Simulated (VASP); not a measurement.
# Ta2As (P4_2/mnm) in VASP: notebook

One crystal, Ta2As, is run at these levels: PBE; tasks: single point, relaxation of cell and atoms.

All numbers are computed with VASP 6.6.1; they aren't measurements. Logs are shortened: lines on timing, memory, paths and dates and some standing lists are left out, and cuts for length are marked.

## Step 1: The crystal as given

The structure is tetragonal, space group P4_2/mnm (No. 136). The conventional cell has a = 6.177 Å, b = 6.177 Å, c = 3.210 Å, α = 90.00°, β = 90.00°, γ = 90.00°. Around Ta (site symmetry m2m) lie 3 As at 2.43 to 2.52 Å. As (site symmetry mmm) is surrounded by 6 Ta at 2.43 to 2.52 Å.

The cell was built by a generator and needn't be a form met in nature.

## Step 2: Single point, PBE

The input, INCAR:

```
PREC = Accurate
ENCUT = 520
EDIFF = 1E-6
ISMEAR = 0
SIGMA = 0.1
LREAL = False
LASPH = True
NELM = 100
ALGO = Normal
ISIF = 2
LWAVE = False
LCHARG = True
GGA = PE
LELF = True
LVHAR = True
NBANDS = 36
```

The input, KPOINTS:

```
Automatic mesh
0
Gamma
  6 6 12
```

The input, POSCAR:

```
Ta2As
1.0
    6.1766412835      0.0000000000      0.0000000000
    0.0000000000      6.1766412835      0.0000000000
    0.0000000000      0.0000000000      3.2100345993
Ta As
4 2
Direct
    0.2777457752      0.2777457752      0.0000000000
    0.2222542248      0.7777457752      0.5000000000
    0.7222542248      0.7222542248      0.0000000000
    0.7777457752      0.2222542248      0.5000000000
    0.0000000000      0.0000000000      0.0000000000
    0.5000000000      0.5000000000      0.5000000000
```

Potentials or basis: VASP PAW PBE potentials, release 64 (Ta_pv, As).

Started as:

```console
$ cat potpaw_PBE.64/Ta_pv/POTCAR potpaw_PBE.64/As/POTCAR > POTCAR
$ mpirun -np 1 vasp_std > vasp.out
```

OUTCAR:

```text
PREC = Accurate
   ENCUT = 520
   EDIFF = 1E-6
   ISMEAR = 0
   LREAL = False
   LASPH = True
   NELM = 100
   ISIF = 2
   GGA = PE

 ion  position               nearest neighbor table
   1  0.278  0.278  0.000-   5 2.43   6 2.52   6 2.52   4 3.50   2 3.50   4 3.50   2 3.50   2 3.50
                             2 3.50   4 3.50   4 3.50
   2  0.222  0.778  0.500-   6 2.43   5 2.52   5 2.52   3 3.50   1 3.50   3 3.50   1 3.50   1 3.50
                             1 3.50   3 3.50   3 3.50
   3  0.722  0.722  0.000-   5 2.43   6 2.52   6 2.52   4 3.50   2 3.50   4 3.50   2 3.50   4 3.50
                             4 3.50   2 3.50   2 3.50
   4  0.778  0.222  0.500-   6 2.43   5 2.52   5 2.52   3 3.50   1 3.50   3 3.50   1 3.50   3 3.50
                             3 3.50   1 3.50   1 3.50
   5  0.000  0.000  0.000-   1 2.43   3 2.43   2 2.52   4 2.52   2 2.52   4 2.52
   6  0.500  0.500  0.500-   2 2.43   4 2.43   3 2.52   1 2.52   1 2.52   3 2.52

  LATTYP: Found a simple tetragonal cell.
 ALAT       =     6.1766412835
 C/A-ratio  =     0.5197055247

  Lattice vectors:

 A1 = (   6.1766412835,   0.0000000000,   0.0000000000)
 A2 = (   0.0000000000,   6.1766412835,   0.0000000000)
 A3 = (   0.0000000000,   0.0000000000,   3.2100345993)

Analysis of symmetry for initial positions (statically):
=====================================================================
 Subroutine PRICEL returns:
 Original cell was already a primitive cell.

 Routine SETGRP: Setting up the symmetry group for a
 simple tetragonal supercell.

 Subroutine GETGRP returns: Found 16 space group operations
 (whereof  8 operations were pure point group operations)
 out of a pool of 16 trial point group operations.

The static configuration has the point symmetry D_2h.
 The point group associated with its full space group is D_4h.

Analysis of symmetry for dynamics (positions and initial velocities):
=====================================================================
 Subroutine PRICEL returns:
 Original cell was already a primitive cell.

 Routine SETGRP: Setting up the symmetry group for a
 simple tetragonal supercell.

 Subroutine GETGRP returns: Found 16 space group operations
 (whereof  8 operations were pure point group operations)
 out of a pool of 16 trial point group operations.

The dynamic configuration has the point symmetry D_2h.
 The point group associated with its full space group is D_4h.

 Subroutine INISYM returns: Found 16 space group operations
 (whereof  8 operations are pure point group operations),
 and found     1 'primitive' translations

[... 104 lines left out ...]
   EDIFFG = 0.1E-04   stopping-criterion for IOM
   NSW    =      0    number of steps for IOM
   IBRION =     -1    ionic relax: 0-MD 1-quasi-New 2-CG
   NFREE  =      0    steps in history (QN), initial steepest desc. (CG)
   ISIF   =      2    stress and relaxation
   ISYM   =      2    0-nonsym 1-usesym 2-fastsym
   POTIM  = 0.5000    time-step for ionic-motion
   TEBEG  =    0.0;   TEEND  =   0.0 temperature during run
   PSTRESS=    0.0 pullay stress
   NELECT =      54.0000    total number of electrons
   NUPDOWN=      -1.0000    fix difference up-down
   EMIN   =  10.00;   EMAX   =-10.00  energy-range for DOS
   EFERMI =   0.00;   METHOD = LEGACY
   ISMEAR =     0;   SIGMA  =   0.10  broadening in eV -4-tet -1-fermi 0-gaus
   EFERMI_NEDOS =   21; number of points for ismear=-14 and -15
   IALGO  =     38    algorithm
   IMIX   =      4    mixing-type and parameters
     AMIX     =   0.40;   BMIX     =  1.00
     AMIX_MAG =   1.60;   BMIX_MAG =  1.00
  volume/ion in A,a.u.               =      20.41       137.74
  Fermi-wavevector in a.u.,A,eV,Ry     =   1.246047  2.354688 21.124873  1.552634
  Thomas-Fermi vector in A             =   2.380242
   LORBIT       =      0    0 simple, 1 ext, 2 COOP (PROOUT), +10 PAW based schemes
   GGA     = PE    functional components
   LHFCALC =     F    Hartree Fock is set to
   AEXX    =    0.0000 exact exchange contribution
   IVDW    =     0    specifies the selected vdW correction
   LEPSILON=     F    determine dielectric tensor
   LRPA    =     F    only Hartree local field effects (RPA)
 non-spin polarized calculation
 Gauss-broadening in eV      SIGMA  =   0.10
  energy-cutoff  :      520.00
  volume of cell :      122.47
 maximum number of plane-waves:      3344
 NGX is ok and might be reduce to    48
   NGX = 23   NGY = 23   NGZ = 11

 number of electron      53.9999991 magnetization

 Free energy of the ion-electron system (eV)
  ---------------------------------------------------
  ext. energy  EPLUGINS =         0.00000000
  ---------------------------------------------------
  free energy    TOTEN  =       -52.85701078 eV

  energy without entropy =      -52.83412946  energy(sigma->0) =      -52.84557012

 E-fermi :   5.2640     XC(G=0): -11.3137

 val. band max:        5.2517031405   @ k =   0.3333   0.3333   0.3333
 cond. band min:       5.2744703095   @ k =   0.1667   0.1667   0.0000
 fundamental gap:      0.0227671689
 Fermi energy:         5.2639804080

 k-point     1 :       0.0000    0.0000    0.0000
  band No.  band energies     occupation
      1     -29.9159      2.00000
      2     -29.7906      2.00000
      3     -29.7906      2.00000
      4     -29.6986      2.00000
      5     -29.6551      2.00000
      6     -29.5793      2.00000
[... 925 lines left out ...]
     35       8.2072      0.00000
     36       8.2087      0.00000

 [... further k-points ...]
[... 5 lines left out ...]
  --------------------------------------------------------------------------------------
  -------------------------------------------------------------------------------------
  Total        0.3657219      0.3657219      0.3058588     -0.0000000      0.0000000      0.0000000
  in kB        4.7846153      4.7846153      4.0014478     -0.0000000      0.0000000      0.0000000
  external PRESSURE =       4.5235595 kB  Pullay stress =       0.0000000 kB

 VOLUME and BASIS-vectors are now :
 -----------------------------------------------------------------------------
  energy-cutoff  :      520.00
  volume of cell :      122.47
      direct lattice vectors                 reciprocal lattice vectors
     6.176641284  0.000000000  0.000000000     0.161900288  0.000000000  0.000000000
     0.000000000  6.176641284  0.000000000     0.000000000  0.161900288  0.000000000
     0.000000000  0.000000000  3.210034599     0.000000000  0.000000000  0.311523122

 POSITION                                       TOTAL-FORCE (eV/Angst)
 -----------------------------------------------------------------------------------
      1.71554      1.71554      0.00000        -0.000257     -0.000257      0.000000
      1.37278      4.80386      1.60502         0.000257     -0.000257      0.000000
      4.46111      4.46111      0.00000         0.000257      0.000257     -0.000000
      4.80386      1.37278      1.60502        -0.000257      0.000257     -0.000000
      0.00000      0.00000      0.00000         0.000000      0.000000      0.000000
      3.08832      3.08832      1.60502         0.000000      0.000000      0.000000
 -----------------------------------------------------------------------------------
    total drift:                                0.000000      0.000000     -0.000000

  FREE ENERGIE OF THE ION-ELECTRON SYSTEM (eV)
  ---------------------------------------------------
  free  energy   TOTEN  =       -52.8570107784 eV

  energy  without entropy=      -52.8341294564  energy(sigma->0) =      -52.84557012
```

stdout:

```text
POSCAR found type information on POSCAR TaAs
 POSCAR found :  2 types and       6 ions
 scaLAPACK will be used
 LDA part: xc-table for (Slater+PW92), standard interpolation
 POSCAR, INCAR and KPOINTS ok, starting setup
 FFT: planning ... GRIDC
 FFT: planning ... GRID_SOFT
 FFT: planning ... GRID
 WAVECAR not read
 entering main loop
```

Run time: 3 min. Hardware: 1 thread of Intel Xeon 6975P-C, shared host; peak memory 0.39 GiB.

What came out:

| Quantity | Value |
| --- | --- |
| Free energy | -52.8570 eV |
| Pressure | 0.5 GPa |
| Band gap on the k mesh | none (metal or under the smearing width) |

Spin-orbit coupling is left out, which matters for the levels of Ta.

## Step 3: Relaxation of cell and atoms, PBE

This run uses another cell than the first one, of 20.37 Å³/atom, 0.998 times its volume.

The input, INCAR:

```
  ALGO = Normal
  EDIFF = 1E-6
  EDIFFG = -0.01
  ENCUT = 600
  GGA = PE
  IBRION = 2
  ISIF = 3
  ISMEAR = 0
  LASPH = True
  LCHARG = False
  LREAL = False
  LWAVE = False
  NELM = 100
  NSW = 100
  PREC = Accurate
  SIGMA = 0.1
```

The input, KPOINTS:

```
k-points
0
Gamma
  6 6 12
```

The input, POSCAR:

```
Ta2As
1.0
    6.2355590861      0.0000000000      0.0000000000
    0.0000000000      6.2355590861      0.0000000000
    0.0000000000      0.0000000000      3.1432309382
Ta As
4 2
Direct
    0.2745192904      0.2745192904      0.0000000000
    0.2254807096      0.7745192904      0.5000000000
    0.7254807096      0.7254807096      0.0000000000
    0.7745192904      0.2254807096      0.5000000000
    0.0000000000      0.0000000000      0.0000000000
    0.5000000000      0.5000000000      0.5000000000
```

Potentials or basis: VASP PAW PBE potentials, release 64 (Ta_pv, As).

Started as:

```console
$ cat potpaw_PBE.64/Ta_pv/POTCAR potpaw_PBE.64/As/POTCAR > POTCAR
$ mpirun -np 1 vasp_std > vasp.out
```

Run time: 19 min. Hardware: 1 thread of Intel Xeon 6975P-C, shared host; peak memory 0.47 GiB.

The run converged. Its results:

| Property | Result |
| --- | --- |
| Free energy | -52.8595 eV |
| Relaxed volume | 20.47 Å³/atom |
| Relaxed cell | a = 6.229 Å, b = 6.229 Å, c = 3.166 Å, α = 90.00°, β = 90.00°, γ = 90.00° |
| Space group after relaxing (to 0.05 Å) | P4_2/mnm (No. 136) |
| Energy gained by relaxing | 0.4 meV/atom |
| Ionic steps | 7 |
| Pressure after relaxing | -0.1 GPa |
| Largest force after relaxing | 0.003 eV/Å |
| Band gap on the k mesh | none (metal or under the smearing width) |

Forces in eV/Å, atoms in the order of the input:
```
Ta   0.002  0.002  0.000
Ta  -0.002  0.002  0.000
Ta  -0.002 -0.002  0.000
Ta   0.002 -0.002  0.000
As   0.000  0.000  0.000
As   0.000  0.000  0.000
```

Step by step:
```
step  energy change (eV)  largest force (eV/Å)  pressure (GPa)  volume (Å³)
   1              0.0000                0.0287            0.65       122.22
   2              0.0016                0.0514           -1.14       123.69
   3             -0.0016                0.0049           -0.10       122.82
   4             -0.0019                0.0368            0.02       122.74
   5             -0.0019                0.0381            0.03       122.73
   6             -0.0021                0.0265            0.00       122.76
   7             -0.0024                0.0032           -0.06       122.82
```

Final structure:
```
Ta As
1.0
     6.22858    0.00000    0.00000
     0.00000    6.22858    0.00000
     0.00000    0.00000    3.16573
Ta As
4 2
Direct
  0.27508 0.27508 0.00000
  0.22492 0.77508 0.50000
  0.72492 0.72492 0.00000
  0.77508 0.22492 0.50000
  0.00000 0.00000 0.00000
  0.50000 0.50000 0.50000
```

Levels at points of the mesh, in eV from the Fermi level:
```
           k point  band 23  band 24  band 25  band 26  band 27  band 28  band 29  band 30  band 31  band 32
(0.00, 0.00, 0.00)    -1.01    -0.64    -0.09    -0.09     0.16     0.28     0.28     0.67     0.77     0.77
(0.50, 0.00, 0.00)    -1.68    -1.68    -0.59    -0.59    -0.20    -0.20     0.83     0.83     1.58     1.58
(0.50, 0.50, 0.00)    -1.54    -1.54    -0.84    -0.84    -0.78    -0.78     0.70     0.70     1.16     1.16
(0.00, 0.00, 0.50)    -1.69    -1.69    -0.79    -0.79    -0.18    -0.18     0.76     0.76     1.71     1.71
(0.50, 0.00, 0.50)    -1.70    -1.70    -0.84    -0.84     0.68     0.68     0.89     0.89     2.09     2.09
(0.50, 0.50, 0.50)    -1.28    -1.28    -0.97    -0.97     0.32     0.32     2.05     2.05     2.76     2.76
```

The run has no spin-orbit coupling, so splittings on Ta are missing.

## Step 4: Single point, PBE

This run uses another cell than the first one, of 19.19 Å³/atom, 0.940 times its volume.

The input, INCAR:

```
PREC = Accurate
ENCUT = 520
EDIFF = 1E-6
ISMEAR = 0
SIGMA = 0.1
LREAL = False
LASPH = True
NELM = 100
ALGO = Normal
ISIF = 2
LWAVE = False
LCHARG = False
GGA = PE
NBANDS = 36
```

The input, KPOINTS:

```
Automatic mesh
0
Gamma
  4 4 6
```

The input, POSCAR:

```
Ta2As
1.0
    5.6332044675      0.0000000000      0.0000000000
    0.0000000000      5.6332044675      0.0000000000
    0.0000000000      0.0000000000      3.6283526381
Ta As
4 2
Direct
    0.3060000000      0.3060000000      0.0000000000
    0.1940000000      0.8060000000      0.5000000000
    0.6940000000      0.6940000000      0.0000000000
    0.8060000000      0.1940000000      0.5000000000
    0.0000000000      0.0000000000      0.0000000000
    0.5000000000      0.5000000000      0.5000000000
```

Started as:

```console
$ cat potpaw_PBE.64/Ta_pv/POTCAR potpaw_PBE.64/As/POTCAR > POTCAR
$ mpirun -np 1 vasp_std > vasp.out
```

Wall time 94 s (1 thread of Intel Xeon 6975P-C, shared host); peak memory 0.26 GiB.

The run converged. Its results:

```
Free energy            : -52.1662 eV
Pressure               : 14.7 GPa
Largest force          : 1.518 eV/Å
Band gap on the k mesh : none (metal or under the smearing width)
```

Forces on the atoms (eV/Å):
```
Ta  -1.073 -1.073  0.000
Ta   1.073 -1.073  0.000
Ta   1.073  1.073  0.000
Ta  -1.073  1.073  0.000
As   0.000  0.000  0.000
As   0.000  0.000  0.000
```

Stress tensor (GPa, compression positive):
```
11.77  0.00  0.00
 0.00 11.77  0.00
 0.00  0.00 20.70
```

Levels at points of the mesh, in eV from the Fermi level:
| k point | band 24 | band 25 | band 26 | band 27 | band 28 | band 29 | band 30 | band 31 |
| --- | --- | --- | --- | --- | --- | --- | --- | --- |
| (0.00, 0.00, 0.00) | -0.72 | -0.72 | -0.69 | -0.62 | -0.56 | -0.49 | 0.61 | 0.61 |
| (0.50, 0.00, 0.00) | -1.78 | -0.22 | -0.22 | 0.37 | 0.37 | 0.48 | 0.48 | 0.75 |
| (0.50, 0.50, 0.00) | -1.80 | -0.54 | -0.54 | -0.08 | -0.08 | 0.38 | 0.38 | 0.91 |
| (0.00, 0.00, 0.50) | -2.11 | -1.97 | -1.97 | 1.24 | 1.24 | 1.29 | 1.29 | 1.64 |
| (0.50, 0.00, 0.50) | -2.33 | -1.49 | -1.49 | 0.91 | 0.91 | 1.59 | 1.59 | 1.83 |
| (0.50, 0.50, 0.50) | -1.69 | -1.35 | -1.35 | -0.53 | -0.53 | 1.25 | 1.25 | 1.27 |

Caveat: forces of over 1 eV/Å show positions far from the minimum, so gaps and moduli don't describe the material at rest. The run has no spin-orbit coupling, so splittings on Ta are missing.

## Step 5: The runs side by side

```tsv
task	cell	k mesh	cutoff (eV)	gap on the mesh (eV)	pressure (GPa)
single point	P4_2/mnm, 20.41 Å³/atom	6 × 6 × 12	520	none	0.5
relaxation of cell and atoms	relaxed	6 × 6 × 12	600	none	-0.1
single point	P4_2/mnm, 19.19 Å³/atom	4 × 4 × 6	520	none	14.7
```

Alike in all rows: level PBE; potentials or basis VASP PAW PBE potentials, release 64 (Ta_pv, As); no spin polarisation; smearing gaussian 0.1 eV.

Caveats: forces of over 1 eV/Å show positions far from the minimum, so gaps and moduli don't describe the material at rest (some runs).

Absolute energies hang on the potentials; compare differences alone.
